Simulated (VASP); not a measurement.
# GeTe2Pb (P4/mmm) in VASP: a series of runs

Runs on GeTe2Pb. Level: r2SCAN. Tasks: single point.

Everything below comes from runs of VASP 6.6.1. Logs are shortened: lines on timing, memory, paths and dates and some standing lists are left out, and cuts for length are marked.

### Step 1. The cell of the first run

The structure is tetragonal, space group P4/mmm (No. 123). The conventional cell has a = 4.709 Å, b = 4.709 Å, c = 6.670 Å, α = 90.00°, β = 90.00°, γ = 90.00°. Ge (site symmetry 4/mmm) has 6 Te at 3.33 Å within 4.4 Å. Te (site symmetry 4/mmm) has 4 Pb at 3.33 Å and 2 Ge at 3.33 Å within 4.4 Å. Within 4.4 Å of Te (site symmetry 4/mmm) lie 4 Ge at 3.33 Å and 2 Pb at 3.33 Å. Pb (site symmetry 4/mmm) has 6 Te at 3.33 Å within 4.4 Å.

### Step 2. Single point, r2SCAN (strain +5.8%)

Contents of POSCAR:

```
GeTe2Pb
1.0
    4.7089951905      0.0000000000      0.0000000000
    0.0000000000      4.7089951905      0.0000000000
    0.0000000000      0.0000000000      6.6695339233
Ge Te Pb
1 2 1
Direct
    0.0000000000      0.0000000000      0.0000000000
    0.0000000000      0.0000000000      0.5000000000
    0.5000000000      0.5000000000      0.0000000000
    0.5000000000      0.5000000000      0.5000000000
```

Contents of INCAR.step1:

```
PREC = Accurate
ENCUT = 520
ISMEAR = 0
SIGMA = 0.01
LREAL = F
LASPH = T
NELM = 100
NBANDS = 28
GGA = PE
ALGO = Normal
EDIFF = 1E-4
LWAVE = T
LCHARG = F
```

Contents of INCAR.step2:

```
PREC = Accurate
ENCUT = 520
EDIFF = 1E-6
ISMEAR = 0
SIGMA = 0.01
LREAL = F
LASPH = T
NELM = 100
ALGO = Normal
ISIF = 2
LWAVE = F
LCHARG = F
METAGGA = R2SCAN
LMIXTAU = T
NBANDS = 28
ISTART = 1
```

Contents of KPOINTS:

```
Automatic mesh
0
Gamma
  6 6 4
```

Potentials or basis: VASP PAW PBE potentials, release 64 (Ge_d, Te, Pb_d).

On the command line:

```bash
cat potpaw_PBE.64/Ge_d/POTCAR potpaw_PBE.64/Te/POTCAR potpaw_PBE.64/Pb_d/POTCAR > POTCAR
cp INCAR.step1 INCAR
mpirun -np 1 vasp_std > vasp.out
cp INCAR.step2 INCAR
mpirun -np 1 vasp_std > vasp.out
```

OUTCAR:

```text
PREC = Accurate
   ENCUT = 520
   EDIFF = 1E-6
   ISMEAR = 0
   LREAL = F
   LASPH = T
   NELM = 100
   ISIF = 2
   METAGGA = R2SCAN
   ISTART = 1

 ion  position               nearest neighbor table
   1  0.000  0.000  0.000-
   2  0.000  0.000  0.500-   4 3.33   4 3.33   4 3.33   4 3.33
   3  0.500  0.500  0.000-   4 3.33   4 3.33
   4  0.500  0.500  0.500-   2 3.33   2 3.33   2 3.33   2 3.33   3 3.33   3 3.33

  LATTYP: Found a simple tetragonal cell.
 ALAT       =     4.7089951905
 C/A-ratio  =     1.4163390816

  Lattice vectors:

 A1 = (   4.7089951905,   0.0000000000,   0.0000000000)
 A2 = (   0.0000000000,   4.7089951905,   0.0000000000)
 A3 = (   0.0000000000,   0.0000000000,   6.6695339233)

Analysis of symmetry for initial positions (statically):
=====================================================================
 Subroutine PRICEL returns:
 Original cell was already a primitive cell.

 Routine SETGRP: Setting up the symmetry group for a
 simple tetragonal supercell.

 Subroutine GETGRP returns: Found 16 space group operations
 (whereof 16 operations were pure point group operations)
 out of a pool of 16 trial point group operations.

The static configuration has the point symmetry D_4h.

Analysis of symmetry for dynamics (positions and initial velocities):
=====================================================================
 Subroutine PRICEL returns:
 Original cell was already a primitive cell.

 Routine SETGRP: Setting up the symmetry group for a
 simple tetragonal supercell.

 Subroutine GETGRP returns: Found 16 space group operations
 (whereof 16 operations were pure point group operations)
 out of a pool of 16 trial point group operations.

The dynamic configuration has the point symmetry D_4h.

 Subroutine INISYM returns: Found 16 space group operations
 (whereof 16 operations are pure point group operations),
 and found     1 'primitive' translations

----------------------------------------------------------------------------------------

                                     Primitive cell

  volume of cell :     147.8945

  direct lattice vectors                    reciprocal lattice vectors
     4.708995190  0.000000000  0.000000000     0.212359529  0.000000000  0.000000000
     0.000000000  4.708995190  0.000000000     0.000000000  0.212359529  0.000000000
     0.000000000  0.000000000  6.669533923     0.000000000  0.000000000  0.149935514

  length of vectors
     4.708995190  4.708995190  6.669533923     0.212359529  0.212359529  0.149935514

  position of ions in fractional coordinates (direct lattice)
     0.000000000  0.000000000  0.000000000
     0.000000000  0.000000000  0.500000000
     0.500000000  0.500000000  0.000000000
     0.500000000  0.500000000  0.500000000

  ion indices of the primitive-cell ions
   primitive index   ion index
                 1           1
                 2           2
                 3           3
                 4           4

----------------------------------------------------------------------------------------

 KPOINTS: Automatic mesh

Automatic generation of k-mesh.
 Grid dimensions read from file:
 generate k-points for:    6    6    4

 Generating k-lattice:

  Cartesian coordinates                     Fractional coordinates (reciprocal lattice)
     0.035393255  0.000000000  0.000000000     0.166666667  0.000000000  0.000000000
     0.000000000  0.035393255  0.000000000     0.000000000  0.166666667  0.000000000
     0.000000000  0.000000000  0.037483879     0.000000000  0.000000000  0.250000000

  Length of vectors
     0.035393255  0.035393255  0.037483879

  Shift w.r.t. Gamma in fractional coordinates (k-lattice)
     0.000000000  0.000000000  0.000000000

 Subroutine IBZKPT returns following result:
 ===========================================

 Found     30 irreducible k-points:

 Following reciprocal coordinates:
            Coordinates               Weight
  0.000000  0.000000  0.000000      1.000000
  0.166667  0.000000  0.000000      4.000000
  0.333333  0.000000  0.000000      4.000000
  0.500000  0.000000  0.000000      2.000000
  0.166667  0.166667  0.000000      4.000000
  0.333333  0.166667  0.000000      8.000000
[... 16 lines left out ...]
  0.333333  0.000000  0.500000      4.000000
  0.500000  0.000000  0.500000      2.000000
 [... further k-points ...]
   k-points           NKPTS =     30   k-points in BZ     NKDIM =     30   number of bands    NBANDS=     28
   number of dos      NEDOS =    301   number of ions     NIONS =      4
   total plane-waves  NPLWV =  64800
   dimension x,y,z NGX =    36 NGY =   36 NGZ =   50
   dimension x,y,z NGXF=    72 NGYF=   72 NGZF=  100
   ions per type =               1   2   1
   NGX,Y,Z   is equivalent  to a cutoff of  12.71, 12.71, 12.46 a.u.
   NGXF,Y,Z  is equivalent  to a cutoff of  25.42, 25.42, 24.93 a.u.
 SYSTEM =  unknown system
   PREC   = accura    normal or accurate (medium, high low for compatibility)
   ISTART =      1    job   : 0-new  1-cont  2-samecut
   ICHARG =      0    charge: 1-file 2-atom 10-const
   ISPIN  =      1    spin polarized calculation?
   LNONCOLLINEAR =      F non collinear calculations
   LSORBIT =      F    spin-orbit coupling
   LASPH  =      T    aspherical Exc in radial PAW
   ENCUT  =  520.0 eV  38.22 Ry    6.18 a.u.   8.76  8.76 12.40*2*pi/ulx,y,z
   NELM   =    100;   NELMIN=  2; NELMDL=  0     # of ELM steps
   EDIFF  = 0.1E-05   stopping-criterion for ELM
   LREAL  =      F    real-space projection
   EDIFFG = 0.1E-04   stopping-criterion for IOM
   NSW    =      0    number of steps for IOM
   IBRION =     -1    ionic relax: 0-MD 1-quasi-New 2-CG
   NFREE  =      0    steps in history (QN), initial steepest desc. (CG)
   ISIF   =      2    stress and relaxation
   ISYM   =      2    0-nonsym 1-usesym 2-fastsym
   POTIM  = 0.5000    time-step for ionic-motion
   TEBEG  =    0.0;   TEEND  =   0.0 temperature during run
   PSTRESS=    0.0 pullay stress
   NELECT =      40.0000    total number of electrons
   NUPDOWN=      -1.0000    fix difference up-down
   EMIN   =  10.00;   EMAX   =-10.00  energy-range for DOS
   EFERMI =   0.00;   METHOD = LEGACY
   ISMEAR =     0;   SIGMA  =   0.01  broadening in eV -4-tet -1-fermi 0-gaus
   EFERMI_NEDOS =   21; number of points for ismear=-14 and -15
   IALGO  =     38    algorithm
   IMIX   =      4    mixing-type and parameters
     AMIX     =   0.40;   BMIX     =  1.00
     AMIX_MAG =   1.60;   BMIX_MAG =  1.00
  volume/ion in A,a.u.               =      36.97       249.51
  Fermi-wavevector in a.u.,A,eV,Ry     =   1.058711  2.000674 15.250354  1.120869
  Thomas-Fermi vector in A             =   2.194030
   LORBIT       =      0    0 simple, 1 ext, 2 COOP (PROOUT), +10 PAW based schemes
   METAGGA = R2SCAN    functional components
   LHFCALC =     F    Hartree Fock is set to
   AEXX    =    0.0000 exact exchange contribution
   IVDW    =     0    specifies the selected vdW correction
   LEPSILON=     F    determine dielectric tensor
   LRPA    =     F    only Hartree local field effects (RPA)
 non-spin polarized calculation
 Gauss-broadening in eV      SIGMA  =   0.01
  energy-cutoff  :      520.00
  volume of cell :      147.89
 maximum number of plane-waves:      4024
 NGX is ok and might be reduce to    36
   NGX = 17   NGY = 17   NGZ = 25

 number of electron      40.0000012 magnetization

 Free energy of the ion-electron system (eV)
  ---------------------------------------------------
  ext. energy  EPLUGINS =         0.00000000
  ---------------------------------------------------
  free energy    TOTEN  =      -121.23297955 eV

  energy without entropy =     -121.23297955  energy(sigma->0) =     -121.23297955

 E-fermi :   3.5732     XC(G=0):  -9.1765

 val. band max:        3.4649316301   @ k =   0.5000   0.0000   0.5000
 cond. band min:       4.1727316814   @ k =   0.5000   0.0000   0.5000
 fundamental gap:      0.7078000513
 Fermi energy:         3.5731905460

 k-point     1 :       0.0000    0.0000    0.0000
  band No.  band energies     occupation
      1     -22.3345      2.00000
      2     -22.3330      2.00000
      3     -22.3330      2.00000
      4     -22.3326      2.00000
      5     -22.3323      2.00000
      6     -13.8198      2.00000
[... 20 lines left out ...]
     27       9.5862      0.00000
     28       9.8525      0.00000

 k-point     2 :       0.1667    0.0000    0.0000
  band No.  band energies     occupation
      1     -22.3345      2.00000
      2     -22.3331      2.00000
      3     -22.3330      2.00000
      4     -22.3325      2.00000
      5     -22.3323      2.00000
      6     -13.8175      2.00000
[... 20 lines left out ...]
     27       9.2496      0.00000
     28       9.7227      0.00000

 k-point     3 :       0.3333    0.0000    0.0000
  band No.  band energies     occupation
      1     -22.3344      2.00000
      2     -22.3331      2.00000
      3     -22.3330      2.00000
      4     -22.3325      2.00000
      5     -22.3322      2.00000
      6     -13.8134      2.00000
[... 20 lines left out ...]
     27       9.8271      0.00000
     28      10.0068      0.00000

 k-point     4 :       0.5000    0.0000    0.0000
  band No.  band energies     occupation
      1     -22.3343      2.00000
      2     -22.3332      2.00000
      3     -22.3330      2.00000
      4     -22.3326      2.00000
      5     -22.3321      2.00000
      6     -13.8117      2.00000
[... 578 lines left out ...]
     27       8.8604      0.00000
     28       9.0416      0.00000

 k-point    23 :       0.3333    0.0000    0.5000
  band No.  band energies     occupation
      1     -22.3343      2.00000
      2     -22.3331      2.00000
      3     -22.3330      2.00000
      4     -22.3325      2.00000
      5     -22.3322      2.00000
      6     -13.8100      2.00000
[... 20 lines left out ...]
     27      10.4763      0.00000
     28      10.7078      0.00000

 k-point    24 :       0.5000    0.0000    0.5000
  band No.  band energies     occupation
      1     -22.3343      2.00000
      2     -22.3332      2.00000
      3     -22.3330      2.00000
      4     -22.3326      2.00000
      5     -22.3321      2.00000
      6     -13.8084      2.00000
[... 20 lines left out ...]
     27      12.2449      0.00000
     28      12.3672      0.00000

 [... further k-points ...]

------------------------ aborting loop because EDIFF is reached ----------------------------------------

  FORCE on cell =-STRESS in cart. coord.  units (eV):
  Direction    XX          YY          ZZ          XY          YZ          ZX
  --------------------------------------------------------------------------------------
  -------------------------------------------------------------------------------------
  Total       -5.0431802     -5.0431802     -4.8964181      0.0000000      0.0000000     -0.0000000
  in kB      -54.6340116    -54.6340116    -53.0441019      0.0000000      0.0000000     -0.0000000
  external PRESSURE =     -54.1040417 kB  Pullay stress =       0.0000000 kB

 VOLUME and BASIS-vectors are now :
 -----------------------------------------------------------------------------
  energy-cutoff  :      520.00
  volume of cell :      147.89
      direct lattice vectors                 reciprocal lattice vectors
     4.708995190  0.000000000  0.000000000     0.212359529  0.000000000  0.000000000
     0.000000000  4.708995190  0.000000000     0.000000000  0.212359529  0.000000000
     0.000000000  0.000000000  6.669533923     0.000000000  0.000000000  0.149935514

 POSITION                                       TOTAL-FORCE (eV/Angst)
 -----------------------------------------------------------------------------------
      0.00000      0.00000      0.00000         0.000000      0.000000      0.000000
      0.00000      0.00000      3.33477         0.000000      0.000000      0.000000
      2.35450      2.35450      0.00000         0.000000      0.000000      0.000000
      2.35450      2.35450      3.33477         0.000000      0.000000      0.000000
 -----------------------------------------------------------------------------------
    total drift:                                0.000000      0.000000      0.000000

  FREE ENERGIE OF THE ION-ELECTRON SYSTEM (eV)
  ---------------------------------------------------
  free  energy   TOTEN  =      -121.2329795504 eV

  energy  without entropy=     -121.2329795504  energy(sigma->0) =     -121.23297955
```

Wall time 4.4 min (1 thread of Intel Xeon Platinum 8259CL at 2.50GHz (Skylake/Cascade Lake), shared host); peak memory 0.34 GiB.

What came out:

- Free energy: -121.2330 eV
- Pressure: -5.4 GPa
- Band gap on the k mesh: 0.71 eV

Caveat: the cell differs from its parent crystal (strain +5.8%); the cell stands under tension; the PAW data sets were made with another functional, which shifts forces and pressure a little; spin-orbit coupling is left out, which moves the levels of the heavy elements. A k mesh can miss the band edges.

### Step 3. Single point, r2SCAN (epitaxial xy strain +1.0%)

Contents of POSCAR:

```
GeTe2Pb
1.0
    4.4950106192      0.0000000000      0.0000000000
    0.0000000000      4.4950106192      0.0000000000
    0.0000000000      0.0000000000      6.2987815981
Ge Te Pb
1 2 1
Direct
    0.0000000000      0.0000000000      0.0000000000
    0.0000000000      0.0000000000      0.5000000000
    0.5000000000      0.5000000000      0.0000000000
    0.5000000000      0.5000000000      0.5000000000
```

Contents of INCAR.step1:

```
PREC = Accurate
ENCUT = 520
ISMEAR = 0
SIGMA = 0.01
LREAL = False
LASPH = True
NELM = 100
NBANDS = 28
GGA = PE
ALGO = Normal
EDIFF = 1E-4
LWAVE = True
LCHARG = False
```

Contents of INCAR.step2:

```
PREC = Accurate
ENCUT = 520
EDIFF = 1E-6
ISMEAR = 0
SIGMA = 0.01
LREAL = False
LASPH = True
NELM = 100
ALGO = Normal
ISIF = 2
LWAVE = False
LCHARG = False
METAGGA = R2SCAN
LMIXTAU = True
NBANDS = 28
ISTART = 1
```

KPOINTS is that of step 2.

Potentials or basis: VASP PAW PBE potentials, release 64 (Ge_d, Te, Pb_d).

On the command line:

```bash
cat potpaw_PBE.64/Ge_d/POTCAR potpaw_PBE.64/Te/POTCAR potpaw_PBE.64/Pb_d/POTCAR > POTCAR
cp INCAR.step1 INCAR
mpirun -np 1 vasp_std > vasp.out
cp INCAR.step2 INCAR
mpirun -np 1 vasp_std > vasp.out
```

Run time: 4.5 min. Hardware: 1 thread of Intel Xeon Platinum 8259CL at 2.50GHz (Skylake/Cascade Lake), shared host; peak memory 0.32 GiB.

The run converged. Its results:

| Quantity | Value |
| --- | --- |
| Free energy | -121.6757 eV |
| Pressure | -0.9 GPa |
| Band gap on the k mesh | 0.30 eV |

Stress tensor (GPa, compression positive):
```
-1.37  0.00  0.00
 0.00 -1.37  0.00
 0.00  0.00 -0.02
```

Levels at points of the mesh, in eV from the valence-band top:
| k point | band 16 | band 17 | band 18 | band 19 | band 20 | band 21 | band 22 | band 23 | band 24 | band 25 |
| --- | --- | --- | --- | --- | --- | --- | --- | --- | --- | --- |
| (0.00, 0.00, 0.00) | -3.33 | -3.33 | -1.83 | -1.73 | -1.73 | 3.29 | 3.40 | 3.40 | 3.68 | 5.53 |
| (0.50, 0.00, 0.00) | -3.64 | -1.54 | -1.50 | -1.09 | -0.89 | 0.83 | 1.27 | 1.80 | 1.84 | 4.41 |
| (0.50, 0.50, 0.00) | -5.09 | -3.37 | -3.36 | -3.26 | -3.26 | 3.32 | 3.32 | 4.66 | 4.83 | 4.83 |
| (0.00, 0.00, 0.50) | -2.65 | -2.62 | -2.62 | -1.80 | -1.69 | 1.93 | 2.84 | 3.64 | 3.64 | 4.06 |
| (0.50, 0.00, 0.50) | -1.31 | -1.26 | -1.22 | -0.45 | 0.00 | 0.30 | 0.37 | 0.37 | 1.01 | 1.22 |
| (0.50, 0.50, 0.50) | -4.40 | -4.26 | -4.26 | -0.74 | -0.46 | 0.78 | 1.85 | 5.02 | 5.02 | 5.54 |

Caveat: the cell differs from its parent crystal (epitaxial xy strain +1.0%); the PAW data sets were made with another functional, which shifts forces and pressure a little; spin-orbit coupling is left out, which moves the levels of the heavy elements.
